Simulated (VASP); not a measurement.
```xyz
60
Lattice="7.8922 0.0000 0.0000 0.0000 7.8922 0.0000 0.0000 0.0000 11.8382" Properties=species:S:1:pos:R:3 pbc="T T T"
Sr     0.0814     0.0483    11.8340
Sr     0.0566     0.0409     4.0456
Sr     0.0597     0.0175     7.7812
Sr     0.0701     3.8691    11.8308
Sr     0.0474     3.8796     4.0539
Sr     0.0479     3.9017     7.7762
Sr     3.8853     0.0519    11.8274
Sr     3.9079     0.0451     4.0764
Sr     3.8998     0.0201     7.7584
Sr     3.8955     3.8645    11.8241
Sr     3.9094     3.8688     4.0393
Sr     3.9057     3.8929     7.7979
Ti     2.0818     1.8447     1.9222
Ti     2.0803     1.8575     9.8174
Ti     2.0909     5.8241     1.9972
Ti     2.0228     5.9317     5.9417
Ti     2.0818     5.8306     9.8029
Ti     6.0142     1.8285     1.9633
Ti     5.9083     1.9134     5.8757
Ti     6.0073     1.8403     9.7708
Ti     6.0344     5.7747     1.9256
Ti     5.9440     5.8848     5.8868
Ti     6.0294     5.7859     9.8622
O      1.8968     0.1149     1.9708
O      0.0108     2.0406     2.0008
O      1.9679     2.0005     0.0114
O      1.9878     0.0944     5.9576
O      0.0553     1.9456     5.8971
O      1.9940     1.9514     3.9412
O      1.9043     0.0692     9.8636
O      7.8579     2.0374     9.8957
O      2.0076     1.9672     8.0788
O      1.9063     3.9653     1.9433
O      7.8409     5.9953     1.9670
O      1.9549     5.9042     0.0155
O      1.9852     3.9274     5.9612
O      7.8453     5.9893     5.9213
O      1.9468     5.8997     3.9371
O      1.9141     3.9991     9.8550
O      7.8307     5.9854     9.8542
O      1.9518     5.8901     7.9608
O      5.8603     0.0650     2.0013
O      3.8514     2.0511     1.9665
O      5.8899     1.9960     0.0359
O      5.9789     7.8824     5.9463
O      3.8823     1.9437     5.8878
O      5.9287     2.0002     3.8927
O      5.8563     0.0562     9.8844
O      3.9074     2.0469     9.8756
O      5.9259     2.0036     7.9106
O      5.8497     4.0094     1.9927
O      3.8879     5.9847     1.9627
O      5.9055     5.9405     0.0147
O      5.8287     3.9860     5.9483
O      3.9552     5.8418     5.9227
O      5.9049     5.9463     3.9423
O      5.8461     4.0080     9.8906
O      3.9022     5.9747     9.8568
O      5.9003     5.9419     7.9117
Fe     1.9174     2.0601     5.8508
```
Cell charge -2.
Starting moments (μB, in the order of the record's atoms Sr Sr Sr Sr Sr Sr Sr Sr Sr Sr Sr Sr Ti Ti Ti Ti Ti Ti Ti Ti Ti Ti Ti O O O O O O O O O O O O O O O O O O O O O O O O O O O O O O O O O O O O Fe): 0.0 0.0 0.0 0.0 0.0 0.0 0.0 0.0 0.0 0.0 0.0 0.0 0.0 0.0 0.0 0.0 0.0 0.0 0.0 0.0 0.0 0.0 0.0 0.0 0.0 0.0 0.0 0.0 0.0 0.0 0.0 0.0 0.0 0.0 0.0 0.0 0.0 0.0 0.0 0.0 0.0 0.0 0.0 0.0 0.0 0.0 0.0 0.0 0.0 0.0 0.0 0.0 0.0 0.0 0.0 0.0 0.0 0.0 0.0 3.0.

Calculation: PBE GGA, VASP's PBE PAW potentials (set 64) (plane waves; VASP). Numerical set-up: PREC = Normal, LREAL = Auto, ISYM = 0, NELECT = 390.0, EDIFF = 1E-5, 400 eV cut-off, 1×1×1 Γ-centred mesh, Gaussian smearing of 0.050 eV, potentials Sr_sv Ti O Fe.

The cell is charged, with a uniform compensating background. The supercell is sampled at Γ alone, which is coarse: total energies, pressure and levels can be off, energies of defects by several tenths of an eV. Only the iron atom was given a starting moment, and other spin states were not tried in this run.

Q: The ions are relaxed. What does this cell relax into?

A: 
```xyz
60
Lattice="7.8922 0.0000 0.0000 0.0000 7.8922 0.0000 0.0000 0.0000 11.8382" Properties=species:S:1:pos:R:3 pbc="T T T"
Sr     0.0862     7.8489    11.7763
Sr     0.1120     0.0249     3.9383
Sr     0.0871     7.8560     7.7276
Sr     0.0872     3.8579    11.7734
Sr     0.1007     3.8434     3.9228
Sr     0.0826     3.8616     7.7236
Sr     3.9841     7.8514    11.7790
Sr     3.9193     0.0256     3.9562
Sr     3.9729     7.8613     7.7293
Sr     3.9882     3.8577    11.7782
Sr     3.9223     3.8320     3.9419
Sr     3.9799     3.8571     7.7260
Ti     2.0510     1.8944     1.9510
Ti     2.0540     1.8909     9.7355
Ti     2.0613     5.8488     1.8877
Ti     2.0145     5.8968     5.8040
Ti     2.0591     5.8362     9.7587
Ti     5.9889     1.8833     1.8889
Ti     5.9419     1.9289     5.8068
Ti     6.0003     1.8843     9.7600
Ti     5.9994     5.8380     1.8841
Ti     5.9576     5.8787     5.7933
Ti     6.0053     5.8300     9.7634
O      1.8213     0.0296     1.9910
O      7.8450     2.1186     1.9997
O      1.9732     1.9767     0.0341
O      1.9801     7.8826     5.9132
O      0.0149     1.9622     5.9063
O      1.9866     1.9577     3.9466
O      1.8536     0.0330     9.9101
O      7.8625     2.0885     9.9179
O      1.9844     1.9603     7.8683
O      1.8303     3.9943     2.0019
O      7.8349     6.0455     2.0829
O      1.9414     5.9385     0.0337
O      1.9832     3.9307     5.9055
O      7.8811     5.9087     6.0515
O      1.9407     5.9258     3.9460
O      1.8566     3.9762     9.9172
O      7.8499     6.0259     9.9845
O      1.9461     5.9171     7.9272
O      5.7908     0.0502     2.0860
O      3.9178     2.1264     1.9934
O      5.8961     1.9987     0.0358
O      5.9272     7.8795     6.0613
O      3.9549     1.9633     5.9130
O      5.9138     2.0020     3.9489
O      5.8118     0.0450     9.9756
O      3.9138     2.0963     9.9069
O      5.9211     1.9988     7.9289
O      5.7967     4.0031     2.0875
O      3.8951     6.0541     2.0784
O      5.8647     5.9711     0.0604
O      5.9266     3.9544     6.0514
O      3.9552     5.9102     6.0574
O      5.8734     5.9605     3.9886
O      5.8189     3.9870     9.9935
O      3.8999     6.0288     9.9737
O      5.8900     5.9394     7.9579
Fe     1.9817     1.9635     5.8958
```
Cell charge -2. The cell ends with 0.00 μB, on the first 30 sites 0.00 0.00 0.00 0.00 0.00 0.00 0.00 0.00 0.00 0.00 0.00 0.00 0.00 0.00 0.00 0.00 0.00 0.00 0.00 0.00 0.00 0.00 0.00 0.00 0.00 0.00 0.00 0.00 0.00 0.00 μB.

Q: How much energy does the relaxation gain?

A: The energy (σ→0) changes by -43.9 meV/atom, in 32 ionic steps. The start has atoms all over the cell shifted off their ideal sites, so this gain isn't that of the relaxation around the iron alone.

The cell is a supercell with a defect, built from SrTiO3 (cubic perovskite, the ideal cubic form; the compound is cubic at room temperature and distorts at low temperature): Fe_Ti, charge -2. The titanium atoms end off-centre in their oxygen cages, also away from the iron. This polar distortion of the host depends on the functional, the fixed lattice and the k-mesh, and shouldn't be read as an effect of the iron alone.
